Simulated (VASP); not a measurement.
# NiS2 in VASP: a series of runs

Runs on NiS2. Level: PBE+D3(BJ). Tasks: single point.

All numbers are computed with VASP 6.6.1; they aren't measurements. Logs are shortened: lines on timing, memory, paths and dates and some standing lists are left out, and cuts for length are marked.

### 1 The cell of the first run

The cell holds a slab with vacuum, 6 atoms: a = 3.487 Å, b = 3.487 Å, c = 21.794 Å, α = 90.00°, β = 90.00°, γ = 120.00°.

The cell was built by a generator and needn't be a form met in nature.

### 2 Single point, PBE+D3(BJ) (upper layer slid by (0/6, 1/6) of the cell)

INCAR reads:

```
SYSTEM = NiS2
PREC = Accurate
ENCUT = 520
EDIFF = 1E-7
ISMEAR = 0
SIGMA = 0.1
LREAL = .FALSE.
LASPH = .TRUE.
NELM = 100
ALGO = Fast
ISIF = 2
LWAVE = .FALSE.
LCHARG = .TRUE.
LDIPOL = .TRUE.
IDIPOL = 3
DIPOL = 0.5 0.5 0.380
GGA = PE
IVDW = 12
LELF = .TRUE.
LVHAR = .TRUE.
LVACPOTAV = .TRUE.
NBANDS = 31
```

KPOINTS reads:

```
Automatic mesh
0
G
  12 12 1
  0 0 0
```

POSCAR reads:

```
NiS2
1.0
    3.4866830061      0.0000000000      0.0000000000
   -1.7433415030      3.0195560582      0.0000000000
    0.0000000000      0.0000000000     21.7936205568
Ni S
2 4
Direct
    0.0000000000      0.0000000000      0.2557356234
    0.0000000000      0.1666666667      0.5052035934
    0.3333333333      0.6666666667      0.3049888045
    0.3333333333      0.6666666667      0.2064824423
    0.3333333333      0.8333333333      0.5544567744
    0.3333333333      0.8333333333      0.4559504123
```

Potentials or basis: VASP PAW PBE potentials, release 64 (Ni, S).

The run is started by

```
cat potpaw_PBE.64/Ni/POTCAR potpaw_PBE.64/S/POTCAR > POTCAR
mpirun -np 1 vasp_std > vasp.out
```

OUTCAR:

```text
SYSTEM = NiS2
   PREC = Accurate
   ENCUT = 520
   EDIFF = 1E-7
   ISMEAR = 0
   LREAL = .FALSE.
   LASPH = .TRUE.
   NELM = 100
   ISIF = 2
   GGA = PE
   IVDW = 12
 IVDW          = 12

 ion  position               nearest neighbor table
   1  0.000  0.000  0.256-   3 2.28   4 2.28   3 2.28   4 2.28   3 2.28   4 2.28
   2  0.000  0.167  0.505-   5 2.28   5 2.28   5 2.28   6 2.28   6 2.28   6 2.28
   3  0.333  0.667  0.305-   4 2.15   1 2.28   1 2.28   1 2.28
   4  0.333  0.667  0.206-   3 2.15   1 2.28   1 2.28   1 2.28
   5  0.333  0.833  0.554-   6 2.15   2 2.28   2 2.28   2 2.28
   6  0.333  0.833  0.456-   5 2.15   2 2.28   2 2.28   2 2.28

  LATTYP: Found a hexagonal cell.
 ALAT       =     3.4866830061
 C/A-ratio  =     6.2505310975

  Lattice vectors:

 A1 = (   3.4866830061,   0.0000000000,   0.0000000000)
 A2 = (  -1.7433415030,   3.0195560582,   0.0000000000)
 A3 = (   0.0000000000,   0.0000000000,  21.7936205568)

Analysis of symmetry for initial positions (statically):
=====================================================================
 Subroutine PRICEL returns:
 Original cell was already a primitive cell.

 Routine SETGRP: Setting up the symmetry group for a
 hexagonal supercell.

 Subroutine GETGRP returns: Found  2 space group operations
 (whereof  1 operations were pure point group operations)
 out of a pool of 24 trial point group operations.

The static configuration has the point symmetry C_1 .
 The point group associated with its full space group is C_2 .

Analysis of symmetry for dynamics (positions and initial velocities):
=====================================================================
 Subroutine PRICEL returns:
 Original cell was already a primitive cell.

 Routine SETGRP: Setting up the symmetry group for a
 hexagonal supercell.

 Subroutine GETGRP returns: Found  2 space group operations
 (whereof  1 operations were pure point group operations)
 out of a pool of 24 trial point group operations.

The dynamic configuration has the point symmetry C_1 .
 The point group associated with its full space group is C_2 .

 Subroutine INISYM returns: Found  2 space group operations
 (whereof  1 operations are pure point group operations),
 and found     1 'primitive' translations

----------------------------------------------------------------------------------------

                                     Primitive cell

[... 107 lines left out ...]
   TEBEG  =    0.0;   TEEND  =   0.0 temperature during run
   PSTRESS=    0.0 pullay stress
   NELECT =      44.0000    total number of electrons
   NUPDOWN=      -1.0000    fix difference up-down
   EMIN   =  10.00;   EMAX   =-10.00  energy-range for DOS
   EFERMI =   0.00;   METHOD = LEGACY
   ISMEAR =     0;   SIGMA  =   0.10  broadening in eV -4-tet -1-fermi 0-gaus
   EFERMI_NEDOS =   21; number of points for ismear=-14 and -15
   IALGO  =     68    algorithm
   IMIX   =      4    mixing-type and parameters
     AMIX     =   0.40;   BMIX     =  1.00
     AMIX_MAG =   1.60;   BMIX_MAG =  1.00
  volume/ion in A,a.u.               =      38.24       258.07
  Fermi-wavevector in a.u.,A,eV,Ry     =   0.944055  1.784006 12.126060  0.891240
  Thomas-Fermi vector in A             =   2.071823
   LORBIT       =      0    0 simple, 1 ext, 2 COOP (PROOUT), +10 PAW based schemes
   GGA     = PE    functional components
   LHFCALC =     F    Hartree Fock is set to
   AEXX    =    0.0000 exact exchange contribution
   IVDW    =    12    specifies the selected vdW correction
   LEPSILON=     F    determine dielectric tensor
   LRPA    =     F    only Hartree local field effects (RPA)
 non-spin polarized calculation
 RMM-DIIS sequential band-by-band and
 Gauss-broadening in eV      SIGMA  =   0.10
  energy-cutoff  :      520.00
  volume of cell :      229.45
 maximum number of plane-waves:      6249
 NGX is ok and might be reduce to    28
   NGX = 13   NGY = 13   NGZ = 81

 dipolmoment           0.000000      0.000000      0.000012 electrons x Angstroem

 number of electron      44.0000009 magnetization

 dipolmoment           0.000000      0.000000     -0.000002 electrons x Angstroem

 Free energy of the ion-electron system (eV)
  ---------------------------------------------------
  ext. energy  EPLUGINS =         0.00000000
  ---------------------------------------------------
  free energy    TOTEN  =       -27.86811629 eV

  energy without entropy =      -27.85158910  energy(sigma->0) =      -27.85985270

 E-fermi :   0.7612     XC(G=0):  -5.1779

 val. band max:        0.7591960939   @ k =   0.0000   0.0833   0.0000
 cond. band min:       0.7680457266   @ k =   0.0833   0.0000   0.0000
 fundamental gap:      0.0088496326
 Fermi energy:         0.7612245633

 k-point     1 :       0.0000    0.0000    0.0000
  band No.  band energies     occupation
      1     -16.3491      2.00000
      2     -16.3015      2.00000
      3     -12.2325      2.00000
      4     -12.0016      2.00000
      5      -6.2531      2.00000
      6      -5.6147      2.00000
[... 805 lines left out ...]
     30       6.2448      0.00000
     31       6.7887      0.00000

 [... further k-points ...]

------------------------ aborting loop because EDIFF is reached ----------------------------------------

 Edisp (eV)   -1.55309

 E8    (eV) :    -0.6161

  FORCE on cell =-STRESS in cart. coord.  units (eV):
  Direction    XX          YY          ZZ          XY          YZ          ZX
  --------------------------------------------------------------------------------------
  -------------------------------------------------------------------------------------
  Total      -0.45686    -0.45697    -0.67643     0.00009    -0.00741     0.00428
  in kB      -3.19016    -3.19092    -4.72331     0.00066    -0.05177     0.02989
  external pressure =       -3.70 kB  Pullay stress =        0.00 kB

 VOLUME and BASIS-vectors are now :
 -----------------------------------------------------------------------------
  energy-cutoff  :      520.00
  volume of cell :      229.45
      direct lattice vectors                 reciprocal lattice vectors
     3.486683006  0.000000000  0.000000000     0.286805539  0.165587255  0.000000000
    -1.743341503  3.019556058  0.000000000     0.000000000  0.331174511  0.000000000
     0.000000000  0.000000000 21.793620557     0.000000000  0.000000000  0.045884987

 POSITION                                       TOTAL-FORCE (eV/Angst)
 -----------------------------------------------------------------------------------
      0.00000      0.00000      5.57341         0.004601     -0.013787      0.045947
     -0.29056      0.50326     11.01022        -0.009639      0.010878     -0.045947
     -0.00000      2.01304      6.64681        -0.003989      0.010710      0.123039
     -0.00000      2.01304      4.50000        -0.002427      0.006221     -0.002330
     -0.29056      2.51630     12.08362         0.004174     -0.005212      0.002330
     -0.29056      2.51630      9.93681         0.007281     -0.008809     -0.123039
 -----------------------------------------------------------------------------------
    total drift:                                0.000014      0.000071      0.000245

  FREE ENERGIE OF THE ION-ELECTRON SYSTEM (eV)
  ---------------------------------------------------
  free  energy   TOTEN  =       -29.4212092552 eV

  energy  without entropy=      -29.4046820697  energy(sigma->0) =      -29.41294566

 vacuum level on the upper side and lower side of the slab         4.708         4.708
```

OSZICAR:

```text
N       E                     dE             d eps       ncg     rms          rms(c)
DAV:   1     0.346095169186E+03    0.34610E+03   -0.17651E+04  2666   0.123E+03
DAV:   2     0.183792507488E+02   -0.32772E+03   -0.31148E+03  3078   0.284E+02
DAV:   3    -0.285410409706E+02   -0.46920E+02   -0.45526E+02  3325   0.118E+02
[... 21 lines left out ...]
RMM:  25    -0.278681120877E+02   -0.13550E-04   -0.54606E-06  3255   0.771E-03    0.369E-03
RMM:  26    -0.278681131002E+02   -0.10125E-05   -0.44247E-07  2619   0.438E-03    0.387E-03
RMM:  27    -0.278681153913E+02   -0.22911E-05   -0.74038E-07  3024   0.465E-03    0.157E-03
RMM:  28    -0.278681162228E+02   -0.83149E-06   -0.36705E-07  2676   0.264E-03    0.615E-04
RMM:  29    -0.278681162888E+02   -0.65997E-07   -0.51096E-08  1943   0.171E-03
   1 F= -.29421209E+02 E0= -.29412946E+02  d E =-.165272E-01
```

stdout:

```text
POSCAR found type information on POSCAR NiS
 POSCAR found :  2 types and       6 ions
 scaLAPACK will be used
 LDA part: xc-table for (Slater+PW92), standard interpolation
 POSCAR, INCAR and KPOINTS ok, starting setup
 FFT: planning ... GRIDC
 FFT: planning ... GRID_SOFT
 FFT: planning ... GRID
 WAVECAR not read
 entering main loop
 -----------------------------------------------------------------------------
|                                                                             |
|           W    W    AA    RRRRR   N    N  II  N    N   GGGG   !!!           |
|           W    W   A  A   R    R  NN   N  II  NN   N  G    G  !!!           |
|           W    W  A    A  R    R  N N  N  II  N N  N  G       !!!           |
|           W WW W  AAAAAA  RRRRR   N  N N  II  N  N N  G  GGG   !            |
|           WW  WW  A    A  R   R   N   NN  II  N   NN  G    G                |
|           W    W  A    A  R    R  N    N  II  N    N   GGGG   !!!           |
|                                                                             |
|     Did not find any points to average over, which means that no vacuum     |
|     field-free region was found. Please increase the size of  your cell     |
|     in the dimension of the dipole correction to obtain accurate            |
|     workfunction values.                                                    |
|                                                                             |
 -----------------------------------------------------------------------------
```

It took 9.6 min on 1 thread of Intel Xeon Platinum 8559C (Emerald Rapids), shared host; peak memory 0.5 GiB.

Results:

```yaml
Free_energy: -29.4212 eV
Largest_force: 0.124 eV/Å
Band_gap_on_the_k_mesh: none (metal or under the smearing width)
Dispersion_energy_per_atom: -0.259 eV
Work_function_of_the_upper_face: 3.95 eV
Work_function_of_the_lower_face: 3.95 eV
```

Forces in eV/Å, atoms in the order of the input:
```
Ni   0.005 -0.014  0.046
Ni  -0.010  0.011 -0.046
S   -0.004  0.011  0.123
S   -0.002  0.006 -0.002
S    0.004 -0.005  0.002
S    0.007 -0.009 -0.123
```

Levels at points of the mesh, in eV from the Fermi level:
```csv
k point,band 18,band 19,band 20,band 21,band 22,band 23,band 24,band 25,band 26,band 27
"(0.00, 0.00, 0.00)",0.06,0.06,0.10,0.10,0.20,0.21,0.27,0.28,0.99,2.42
"(0.50, 0.00, 0.00)",-2.02,-1.96,-1.73,-1.61,-1.60,0.65,0.71,1.50,2.46,3.68
"(0.00, 0.50, 0.00)",-2.02,-1.96,-1.74,-1.61,-1.60,0.63,0.73,1.52,2.38,3.69
```

Caveat: the run has no spin polarisation. Spin polarisation is off, so any magnetic state and its effect on volume and gap are missing.

### 3 Single point, PBE+D3(BJ) (upper layer slid by (1/6, 4/6) of the cell)

INCAR reads:

```
SYSTEM = NiS2
PREC = Accurate ; ENCUT = 520
EDIFF = 1E-7 ; ISMEAR = 0
SIGMA = 0.1 ; LREAL = .False.
LASPH = .True. ; NELM = 100
ALGO = Fast ; ISIF = 2
LWAVE = .False. ; LCHARG = .False.
LDIPOL = .True. ; IDIPOL = 3
DIPOL = 0.5 0.5 0.380 ; GGA = PE
IVDW = 12 ; NBANDS = 31
```

KPOINTS reads:

```
Automatic mesh
0
Gamma
  12 12 1
  0 0 0
```

POSCAR reads:

```
NiS2
1.0
    3.4866830061      0.0000000000      0.0000000000
   -1.7433415030      3.0195560582      0.0000000000
    0.0000000000      0.0000000000     21.7936205568
Ni S
2 4
Direct
    0.0000000000      0.0000000000      0.2557356234
    0.1666666667      0.6666666667      0.5052035934
    0.3333333333      0.6666666667      0.3049888045
    0.3333333333      0.6666666667      0.2064824423
    0.5000000000      1.3333333333      0.5544567744
    0.5000000000      1.3333333333      0.4559504123
```

Potentials or basis: VASP PAW PBE potentials, release 64 (Ni, S).

The run is started by

```
cat potpaw_PBE.64/Ni/POTCAR potpaw_PBE.64/S/POTCAR > POTCAR
mpirun -np 1 vasp_std > vasp.out
```

Wall time 17 min (1 thread of Intel Xeon Platinum 8559C (Emerald Rapids), shared host); peak memory 0.63 GiB.

Results (log left out):

| Quantity | Value |
| --- | --- |
| Free energy | -29.4182 eV |
| Largest force | 0.095 eV/Å |
| Band gap on the k mesh | none (metal or under the smearing width) |
| Dispersion energy per atom | -0.259 eV |

Forces in eV/Å, atoms in the order of the input:
```
Ni  -0.015  0.002  0.045
Ni  -0.003 -0.006 -0.048
S    0.010 -0.002  0.093
S    0.006 -0.001  0.038
S    0.001  0.002 -0.032
S    0.000  0.004 -0.095
```

Levels at points of the mesh, in eV from the Fermi level:
```
           k point  band 18  band 19  band 20  band 21  band 22  band 23  band 24  band 25  band 26  band 27
(0.00, 0.00, 0.00)     0.05     0.07     0.07     0.08     0.19     0.22     0.23     0.26     0.85     2.42
(0.50, 0.00, 0.00)    -2.04    -1.96    -1.80    -1.63    -1.61     0.61     0.72     1.59     2.22     3.75
(0.00, 0.50, 0.00)    -2.04    -1.93    -1.84    -1.62    -1.62     0.64     0.69     1.69     2.05     3.77
(0.50, 0.50, 0.00)    -2.03    -1.90    -1.87    -1.63    -1.61     0.62     0.71     1.81     1.89     3.74
```

Caveat: the run has no spin polarisation.
